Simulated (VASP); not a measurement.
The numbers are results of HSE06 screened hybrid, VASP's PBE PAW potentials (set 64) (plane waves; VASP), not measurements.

VASP ran on this input.

File KPOINTS:
```
Automatic mesh
0
Gamma
1 1 1
0 0 0
```

File POSCAR:
```
NSi63
10.9370750
  0.9999999726   0.0000000000   0.0000000000
  0.0000000000   0.9999999726   0.0000000000
  0.0000000000   0.0000000000   0.9999999726
Si N
63 1
Cart
  0.4999466689   0.9998314180   0.9997891545
  0.6240115420   0.1277886805   0.1276636964
  0.7493410529   0.2504616494   0.0005595552
  0.8720346941   0.3757278968   0.1277584538
  0.7492467647   0.0004465592   0.2505219197
  0.8718971688   0.1279332660   0.3758469137
  0.9999951622   0.9999475364   0.9999949441
  0.1248864967   0.1249353125   0.1249260263
  0.2504979816   0.2504230442   0.9991472504
  0.3753266138   0.3750464307   0.1256351624
  0.4999519279   0.4998742391   0.9998183386
  0.6245533994   0.6245627695   0.1259788889
  0.7494784731   0.7493073908   0.9994633931
  0.8751046116   0.8749575960   0.1248999697
  0.2504465046   0.9989376495   0.2504542269
  0.3752976801   0.1256514113   0.3751618333
  0.5007439015   0.2565959764   0.2566632292
  0.6072742793   0.3915676880   0.3920417823
  0.7427871062   0.4986344440   0.2570139624
  0.8739404447   0.6244684267   0.3752698414
  0.4999834954   0.9997399315   0.4999486037
  0.6246571642   0.1258542277   0.6246175108
  0.7427523329   0.2568525810   0.4989319823
  0.8739878251   0.3750826711   0.6244529142
  0.7495398991   0.9991528008   0.7494640536
  0.8751089427   0.1249529034   0.8750800216
  0.9998361191   0.4998761355   0.9997742815
  0.1275926282   0.6240675586   0.1274832833
  0.2505281928   0.7491504817   0.0003813732
  0.3757694238   0.8718198297   0.1275961293
  0.9991272754   0.2504404545   0.2505133200
  0.1256889932   0.3750107678   0.3753375710
  0.2564698844   0.5006705794   0.2564660189
  0.3916842383   0.6077116200   0.3916644093
  0.4987143855   0.7428380641   0.2567722873
  0.6244458879   0.8734988054   0.3753547580
  0.9998234942   0.9999714227   0.4998755347
  0.1277398047   0.1277693204   0.6240290443
  0.2567716657   0.2565108989   0.5007098263
  0.3922125343   0.3914005339   0.6072347355
  0.6081049204   0.6079318047   0.6077871258
  0.7432679965   0.7429793004   0.5010605585
  0.8723547327   0.8719220517   0.6241865634
  0.2505904320   0.0003825758   0.7492882461
  0.3759005399   0.1278891150   0.8719824163
  0.4990011357   0.2567749450   0.7428451775
  0.6245299339   0.3751194442   0.8739187432
  0.7431902225   0.5009429601   0.7430862075
  0.8721896474   0.6241723967   0.8721851562
  0.0005392139   0.7491886969   0.2504290311
  0.1276041496   0.8718397677   0.3758111771
  0.9999343473   0.4998501714   0.4999593786
  0.1260286369   0.6245002180   0.6245970499
  0.2567880264   0.7428133567   0.4987398889
  0.3754443823   0.8734395847   0.6244478874
  0.0006065687   0.2504262858   0.7492988638
  0.1277910491   0.3757003826   0.8719573244
  0.2571315643   0.4985240680   0.7426744817
  0.3754033382   0.6245008933   0.8736594854
  0.5013118339   0.7428957143   0.7430215968
  0.6242318499   0.8718725098   0.8722094825
  0.9994830714   0.7492709034   0.7494852164
  0.1248967617   0.8749465064   0.8750988323
  0.4997340522   0.4996664422   0.4995879756
```

**INCAR**
```
! general
SYSTEM   = NSi63
PREC     = Normal
ENCUT    = 400   ! plane-wave cut-off (eV)
LREAL    = Auto
LASPH    = T   ! aspherical one-centre terms
ISYM     = 0
NELECT   = 259.0

! electronic loop
EDIFF    = 1E-5
NELM     = 50
NELMIN   = 4
ALGO     = Normal   ! blocked Davidson

! smearing
ISMEAR   = 0   ! Gaussian
SIGMA    = 0.05   ! width (eV)

! functional
GGA      = PE   ! PBE
LHFCALC  = T
AEXX     = 0.25
HFSCREEN = 0.2   ! 1/Angstrom
PRECFOCK = Fast

! spin
ISPIN    = 2   ! spin-polarised
MAGMOM   = 64*0.0156
NUPDOWN  = 1

! ions
ISIF     = 0

! output
LWAVE    = F
LCHARG   = F
LORBIT   = 10
```

POTCAR, in this order: Si N (PBE.64 set). Program: vasp_gam. Read from the step before: WAVECAR.

The resulting files:

**OUTCAR**
```
 ion  position               nearest neighbor table
   1  0.500  1.000  1.000-  61 2.40   2 2.40  45 2.40  30 2.40
   2  0.624  0.128  0.128-   3 2.37   5 2.37   1 2.40  17 2.41
   3  0.749  0.250  0.001-   2 2.37   4 2.37  47 2.38  26 2.38
   4  0.872  0.376  0.128-  31 2.37   3 2.37  27 2.40  19 2.41
   5  0.749  0.000  0.251-   2 2.37   6 2.37  36 2.38  14 2.38
   6  0.872  0.128  0.376-  31 2.37   5 2.37  37 2.40  23 2.41
   7  1.000  1.000  1.000-  14 2.37  63 2.37  26 2.37   8 2.37
   8  0.125  0.125  0.125-   7 2.37  31 2.38   9 2.38  15 2.38
   9  0.250  0.250  0.999-  45 2.37  57 2.37  10 2.37   8 2.38
  10  0.375  0.375  0.126-  17 2.37  11 2.37  33 2.37   9 2.37
  11  0.500  0.500  1.000-  47 2.37  10 2.37  59 2.37  12 2.37
  12  0.625  0.625  0.126-  35 2.37  11 2.37  19 2.37  13 2.38
  13  0.749  0.749  0.999-  61 2.37  49 2.37  12 2.38  14 2.38
  14  0.875  0.875  0.125-   7 2.37  13 2.38  50 2.38   5 2.38
  15  0.250  0.999  0.250-  51 2.37  30 2.37  16 2.38   8 2.38
  16  0.375  0.126  0.375-  17 2.37  39 2.37  21 2.37  15 2.38
  17  0.501  0.257  0.257-  16 2.37  10 2.37  18 2.39   2 2.41
  18  0.607  0.392  0.392-  64 2.04  17 2.39  23 2.39  19 2.40
  19  0.743  0.499  0.257-  12 2.37  20 2.37  18 2.40   4 2.41
  20  0.874  0.624  0.375-  42 2.37  52 2.37  19 2.37  50 2.38
  21  0.500  1.000  0.500-  36 2.37  55 2.37  16 2.37  22 2.37
  22  0.625  0.126  0.625-  23 2.37  46 2.37  21 2.37  25 2.38
  23  0.743  0.257  0.499-  22 2.37  24 2.37  18 2.39   6 2.41
  24  0.874  0.375  0.624-  52 2.37  23 2.37  48 2.37  56 2.38
  25  0.750  0.999  0.749-  43 2.37  61 2.37  22 2.38  26 2.38
  26  0.875  0.125  0.875-   7 2.37  56 2.38   3 2.38  25 2.38
  27  1.000  0.500  1.000-  49 2.40  28 2.40   4 2.40  57 2.40
  28  0.128  0.624  0.127-  50 2.37  29 2.37  27 2.40  33 2.41
  29  0.251  0.749  0.000-  28 2.37  30 2.37  59 2.38  63 2.38
  30  0.376  0.872  0.128-  29 2.37  15 2.37   1 2.40  35 2.41
  31  0.999  0.250  0.251-   6 2.37   4 2.37  32 2.37   8 2.38
  32  0.126  0.375  0.375-  52 2.37  39 2.37  33 2.37  31 2.37
  33  0.256  0.501  0.256-  32 2.37  10 2.37  34 2.40  28 2.41
  34  0.392  0.608  0.392-  64 2.05  35 2.39  54 2.39  33 2.40
  35  0.499  0.743  0.257-  12 2.37  36 2.37  34 2.39  30 2.41
  36  0.624  0.873  0.375-  35 2.37  21 2.37  42 2.37   5 2.38
  37  1.000  1.000  0.500-  43 2.40  38 2.40   6 2.40  51 2.40
  38  0.128  0.128  0.624-  56 2.37  44 2.37  37 2.40  39 2.41
  39  0.257  0.257  0.501-  16 2.37  32 2.37  40 2.39  38 2.41
  40  0.392  0.391  0.607-  64 2.04  39 2.39  46 2.39  58 2.40
  41  0.608  0.608  0.608-  64 2.05  42 2.39  60 2.39  48 2.40
  42  0.743  0.743  0.501-  20 2.37  36 2.37  41 2.39  43 2.41
  43  0.872  0.872  0.624-  62 2.37  25 2.37  37 2.40  42 2.41
  44  0.251  0.000  0.749-  38 2.37  45 2.37  55 2.38  63 2.38
  45  0.376  0.128  0.872-   9 2.37  44 2.37   1 2.40  46 2.41
  46  0.499  0.257  0.743-  22 2.37  47 2.37  40 2.39  45 2.41
  47  0.625  0.375  0.874-  11 2.37  46 2.37  48 2.37   3 2.38
  48  0.743  0.501  0.743-  24 2.37  47 2.37  41 2.40  49 2.41
  49  0.872  0.624  0.872-  62 2.37  13 2.37  27 2.40  48 2.41
  50  0.001  0.749  0.250-  51 2.37  28 2.37  20 2.38  14 2.38
  51  0.128  0.872  0.376-  50 2.37  15 2.37  37 2.40  54 2.41
  52  1.000  0.500  0.500-  24 2.37  32 2.37  20 2.37  53 2.37
  53  0.126  0.625  0.625-  54 2.37  52 2.37  58 2.37  62 2.38
  54  0.257  0.743  0.499-  53 2.37  55 2.37  34 2.39  51 2.41
  55  0.375  0.873  0.624-  60 2.37  54 2.37  21 2.37  44 2.38
  56  0.001  0.250  0.749-  38 2.37  57 2.37  24 2.38  26 2.38
  57  0.128  0.376  0.872-  56 2.37   9 2.37  27 2.40  58 2.41
  58  0.257  0.499  0.743-  53 2.37  59 2.37  40 2.40  57 2.41
  59  0.375  0.625  0.874-  60 2.37  11 2.37  58 2.37  29 2.38
  60  0.501  0.743  0.743-  59 2.37  55 2.37  41 2.39  61 2.41
  61  0.624  0.872  0.872-  13 2.37  25 2.37   1 2.40  60 2.41
  62  0.999  0.749  0.749-  43 2.37  49 2.37  53 2.38  63 2.38
  63  0.125  0.875  0.875-   7 2.37  62 2.38  29 2.38  44 2.38
  64  0.500  0.500  0.500-  18 2.04  40 2.04  34 2.05  41 2.05
 Subroutine IBZKPT returns following result:
 Found      1 irreducible k-points:

 Following reciprocal coordinates:
            Coordinates               Weight
  0.000000  0.000000  0.000000      1.000000
 Subroutine IBZKPT_HF returns following result:
   k-points           NKPTS =      1   k-points in BZ     NKDIM =      1   number of bands    NBANDS=    162
   number of dos      NEDOS =    301   number of ions     NIONS =     64
   total plane-waves  NPLWV = 157464
...
```

File OSZICAR:
```
       N       E                     dE             d eps       ncg     rms          rms(c)
DAV:   1    -0.387008459793E+03   -0.38701E+03   -0.12697E+01   648   0.807E+00    0.190E+01
DAV:   2    -0.387125102792E+03   -0.11664E+00   -0.34725E-01   729   0.126E+00    0.125E+01
DAV:   3    -0.387122105027E+03    0.29978E-02   -0.22516E-02   729   0.277E-01    0.740E+00
DAV:   4    -0.387115303570E+03    0.68015E-02   -0.76067E-03   738   0.172E-01    0.426E+00
DAV:   5    -0.387113270502E+03    0.20331E-02   -0.26995E-03   711   0.945E-02    0.243E+00
DAV:   6    -0.387112457605E+03    0.81290E-03   -0.38081E-04   747   0.464E-02    0.139E+00
DAV:   7    -0.387112234880E+03    0.22273E-03   -0.39757E-04   693   0.358E-02    0.784E-01
DAV:   8    -0.387112159309E+03    0.75571E-04   -0.33174E-05   585   0.155E-02    0.453E-01
DAV:   9    -0.387112140354E+03    0.18955E-04   -0.43209E-05   594   0.132E-02    0.252E-01
DAV:  10    -0.387112140048E+03    0.30672E-06   -0.14097E-05   459   0.748E-03
   1 F= -.38711214E+03 E0= -.38711211E+03  d E =-.676557E-04  mag=     1.0000
```

### OUTCAR
```
------------------------ aborting loop because EDIFF is reached ----------------------------------------
  volume of cell :     1308.29
      direct lattice vectors                 reciprocal lattice vectors
    10.937074700  0.000000000  0.000000000     0.091432127  0.000000000  0.000000000
     0.000000000 10.937074700  0.000000000     0.000000000  0.091432127  0.000000000
     0.000000000  0.000000000 10.937074700     0.000000000  0.000000000  0.091432127
 POSITION                                       TOTAL-FORCE (eV/Angst)
 -----------------------------------------------------------------------------------
      5.46795     10.93523     10.93477        -0.001710     -0.000039      0.000823
      6.82486      1.39763      1.39627        -0.018171      0.077189     -0.038857
      8.19560      2.73932      0.00612         0.009776      0.011146     -0.007577
      9.53751      4.10936      1.39730         0.051956     -0.057518     -0.047690
      8.19457      0.00488      2.73998         0.013052     -0.002274     -0.009068
      9.53600      1.39922      4.11067         0.046054      0.075423      0.012695
     10.93702     10.93650     10.93702         0.001408      0.004557      0.001605
      1.36589      1.36643      1.36633        -0.042633      0.063861     -0.039560
      2.73972      2.73890     10.92775        -0.010745      0.008792      0.009024
      4.10498      4.10191      1.37408         0.046541     -0.073035     -0.038768
      5.46801      5.46716     10.93509         0.003136     -0.000122     -0.002936
      6.83079      6.83089      1.37784        -0.055081      0.071874     -0.053953
      8.19710      8.19523     10.93121         0.006122     -0.010455      0.006137
      9.57108      9.56948      1.36604         0.037970     -0.067920     -0.034411
      2.73915     10.92546      2.73924        -0.014182      0.012717     -0.014224
      4.10466      1.37426      4.10317         0.055342      0.107786      0.053238
      5.47667      2.80641      2.80714        -0.037736      0.017147      0.008155
      6.64180      4.28261      4.28779        -0.085368     -0.067412      0.093048
      8.12392      5.45360      2.81098         0.018651      0.037395     -0.023765
      9.55835      6.82986      4.10435         0.057042      0.076253      0.046719
      5.46836     10.93423      5.46798         0.000901     -0.007639     -0.000584
      6.83192      1.37648      6.83149        -0.059672      0.097204     -0.053193
      8.12354      2.80922      5.45686         0.001135      0.014234      0.041839
      9.55887      4.10231      6.82969         0.050927     -0.071286     -0.038599
      8.19777     10.92781      8.19694         0.010156      0.009221      0.010788
      9.57113      1.36662      9.57082         0.040755      0.064289      0.035657
     10.93528      5.46718     10.93461        -0.000310     -0.009517      0.001059
      1.39549      6.82547      1.39429        -0.043784      0.053785     -0.037373
      2.74005      8.19352      0.00417        -0.005859     -0.004977     -0.006447
      4.10982      9.53516      1.39553         0.018622     -0.086631     -0.049211
     10.92753      2.73909      2.73988         0.005738      0.011481     -0.007888
      1.37467      4.10152      4.10510        -0.046159     -0.074835      0.039881
      2.80503      5.47587      2.80499        -0.008624     -0.027187     -0.010100
      4.28388      6.64659      4.28366         0.105243      0.079894      0.092257
      5.45448      8.12448      2.80834         0.048133     -0.017184      0.006621
      6.82961      9.55352      4.10528        -0.045580     -0.100750      0.043834
     10.93514     10.93676      5.46718        -0.001079     -0.001957     -0.002422
      1.39710      1.39742      6.82505        -0.042524      0.076461     -0.017647
      2.80833      2.80548      5.47630         0.006583      0.014989     -0.039483
      4.28966      4.28078      6.64137         0.097730     -0.061939     -0.078874
      6.65089      6.64900      6.64741        -0.107448      0.076309     -0.087706
      8.12918      8.12602      5.48014        -0.009084     -0.016413     -0.047681
      9.54101      9.53628      6.82678         0.042071     -0.084906     -0.022263
      2.74073      0.00418      8.19502        -0.010690      0.000704      0.010423
      4.11125      1.39873      9.53694         0.013951      0.071701      0.038491
      5.45761      2.80837      8.12455         0.040273      0.013555     -0.002230
      6.83053      4.10271      9.55811        -0.046974     -0.070401      0.044380
      8.12833      5.47885      8.12719         0.018642     -0.034376      0.017572
      9.53920      6.82662      9.53915         0.044640      0.054151      0.037314
      0.00590      8.19393      2.73896        -0.008576     -0.009380     -0.004840
      1.39562      9.53538      4.11028        -0.050656     -0.085989      0.011775
     10.93636      5.46690      5.46809        -0.001667     -0.002768     -0.000286
      1.37838      6.83021      6.83126        -0.060423      0.076059     -0.049250
      2.80851      8.12421      5.45476         0.004369     -0.016168      0.049831
      4.10626      9.55287      6.82963         0.046859     -0.095416     -0.042731
      0.00663      2.73893      8.19514        -0.008448      0.013189      0.007510
      1.39766      4.10906      9.53666        -0.054855     -0.059881      0.044806
      2.81227      5.45240      8.12269        -0.021557      0.039288      0.019134
      4.10581      6.83021      9.55528         0.055149      0.072221      0.051084
      5.48289      8.12511      8.12648        -0.053480     -0.019922     -0.009559
      6.82727      9.53574      9.53942        -0.020835     -0.083877      0.040572
     10.93142      8.19483      8.19718         0.007970     -0.010097      0.002943
      1.36601      9.56936      9.57102        -0.038792     -0.068827      0.033227
      5.46563      5.46489      5.46403         0.005807     -0.001774      0.006733
 -----------------------------------------------------------------------------------
    total drift:                               -0.003954     -0.050220     -0.023600
  FREE ENERGIE OF THE ION-ELECTRON SYSTEM (eV)
  ---------------------------------------------------
  free  energy   TOTEN  =      -387.1121400478 eV

  energy  without entropy=     -387.1120723921  energy(sigma->0) =     -387.11210622

  exchange ACFDT corr.  =         0.00000000  see jH, gK, PRB 81, 115126

 total charge

# of ion       s       p       d       tot
------------------------------------------
    1        0.770   0.928   0.000   1.699
    2        0.753   0.947   0.000   1.701
    3        0.750   0.963   0.000   1.713
    4        0.753   0.947   0.000   1.700
    5        0.755   0.962   0.000   1.717
    6        0.753   0.947   0.000   1.701
    7        0.749   0.969   0.000   1.718
    8        0.749   0.962   0.000   1.711
    9        0.750   0.963   0.000   1.713
   10        0.750   0.966   0.000   1.716
   11        0.749   0.966   0.000   1.715
   12        0.750   0.966   0.000   1.716
   13        0.749   0.963   0.000   1.713
   14        0.749   0.962   0.000   1.712
   15        0.755   0.963   0.000   1.718
   16        0.751   0.967   0.000   1.717
   17        0.750   0.948   0.000   1.698
   18        0.737   0.872   0.000   1.610
   19        0.759   0.945   0.000   1.703
   20        0.750   0.966   0.000   1.716
   21        0.749   0.967   0.000   1.716
   22        0.751   0.966   0.000   1.717
   23        0.750   0.948   0.000   1.698
   24        0.750   0.966   0.000   1.716
...
```
(Selected blocks of OUTCAR.)

OUTCAR:
```
 val. band max:        6.2137878480   @ k =   0.0000   0.0000   0.0000

 cond. band min:       6.4594098606   @ k =   0.0000   0.0000   0.0000


 Fermi energy:         6.3365986456

 spin component 1

 k-point     1 :       0.0000    0.0000    0.0000
  band No.  band energies     occupation
      1     -12.3803      1.00000
      2      -7.8286      1.00000
      3      -6.7393      1.00000
      4      -6.7351      1.00000
      5      -6.7332      1.00000
      6      -6.7013      1.00000
      7      -6.6987      1.00000
      8      -6.5356      1.00000
      9      -5.7736      1.00000
     10      -5.7671      1.00000
     11      -5.7669      1.00000
     12      -5.6641      1.00000
     13      -5.6624      1.00000
     14      -5.6620      1.00000
     15      -5.6501      1.00000
     16      -5.6495      1.00000
     17      -5.6471      1.00000
     18      -5.6449      1.00000
     19      -5.6422      1.00000
     20      -5.4682      1.00000
     21      -5.3726      1.00000
     22      -5.3721      1.00000
     23      -5.3709      1.00000
     24      -4.4388      1.00000
     25      -3.5115      1.00000
     26      -3.5039      1.00000
     27      -3.4995      1.00000
     28      -3.3773      1.00000
     29      -3.3739      1.00000
     30      -3.3283      1.00000
     31      -3.2914      1.00000
     32      -3.2896      1.00000
     33      -3.2843      1.00000
     34      -3.2335      1.00000
     35      -3.2322      1.00000
     36      -3.2315      1.00000
     37      -3.1703      1.00000
     38      -3.1692      1.00000
     39      -3.1348      1.00000
     40      -3.1342      1.00000
     41      -3.1329      1.00000
     42      -2.5134      1.00000
     43      -2.4970      1.00000
     44      -2.4957      1.00000
     45      -2.4181      1.00000
     46      -1.4592      1.00000
     47      -1.2225      1.00000
     48      -1.2174      1.00000
     49      -1.2122      1.00000
...
```

The cell is charged, with a uniform compensating background. The supercell is sampled at Γ alone, which is coarse: total energies, pressure and levels can be off, energies of defects by several tenths of an eV.

The cell is a supercell with a defect, built from Si (diamond): N_Si, charge -2. The cell's shape comes from a PBE relaxation. The unpaired electron is spread over the silicon host, with almost no moment on N, so this isn't a charge state bound at the defect. The printed band edges are the highest filled and lowest empty levels of the charged cell, not silicon's band gap.
